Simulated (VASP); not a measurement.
Level of theory: LDA (Ceperley-Alder, Perdew-Zunger), VASP's LDA PAW potentials (set 64) (plane waves; VASP 6.6.1). For the first row: Numerical set-up: 400 eV cut-off, 10×10×9 Γ-centred mesh, tetrahedra with Blöchl corrections, potentials Ge_d Hf_pv.

| system | energy (eV/atom) |
|---|---|
| HfGe2 (relaxed from the C49 structure, space group Cmcm) | -7.6121 |
| Ge (diamond) | -5.1927 |
| Hf (hcp) | -10.6949 |

The references are the elements' solids at the same level; no temperature or zero-point terms are added.

What is the formation energy per atom of HfGe2?

The references average (4×(-5.1927) + 2×(-10.6949))/6 = -7.0268 eV, so the formation energy is -7.6121 − (-7.0268) = -0.585 eV/atom.
